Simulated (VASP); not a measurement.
Data:

```
CELL_PARAMETERS angstrom
      6.99273     0.00000     0.00000
      0.00000     4.18004     0.00000
      0.00000     0.00000     7.97604
ATOMIC_POSITIONS crystal
  Si 0.75346 0.25000 0.62486
  Si 0.25346 0.25000 0.87514
  Si 0.24654 0.75000 0.37514
  Si 0.74654 0.75000 0.12486
  Mg 0.63986 0.25000 0.93892
  Mg 0.13986 0.25000 0.56108
  Mg 0.36014 0.75000 0.06108
  Mg 0.86014 0.75000 0.43892
  Mg 0.53237 0.25000 0.33457
  Mg 0.03237 0.25000 0.16543
  Mg 0.46763 0.75000 0.66543
  Mg 0.96763 0.75000 0.83457
```

All values below come from r2SCAN meta-GGA, VASP's PBE PAW potentials (set 64) (plane waves; VASP). Settings: 400 eV cut-off, 5×8×5 Γ-centred mesh, tetrahedra with Blöchl corrections, potentials Si Mg.

Problem. Tabulate the total density of states (states/eV per cell) against energy (eV; zero at the valence-band maximum or, without a gap, the Fermi level).

Solution. 
(E (eV), DOS (states/eV)): (-9.92, 0.68); (-9.39, 1.49); (-8.77, 2.71); (-8.24, 5.63); (-7.71, 4.90); (-7.18, 0.00); (-6.56, 0.00); (-6.03, 0.00); (-5.50, 0.00); (-4.88, 5.22); (-4.35, 3.43); (-3.82, 3.96); (-3.20, 4.04); (-2.67, 5.27); (-2.14, 4.93); (-1.61, 5.77); (-0.99, 5.49); (-0.46, 3.02); (0.07, 1.01); (0.69, 2.62); (1.22, 4.26); (1.75, 4.98); (2.28, 5.02); (2.90, 5.28); (3.43, 2.64)
Within 2 eV below the Fermi level the largest weight inside VASP's projection spheres is Si p, then Mg p.

The structure was generated: Mg2Si was put into the cotunnite type (Pnma), which need not be its known phase. It was relaxed first, which changed the volume by -23 %.
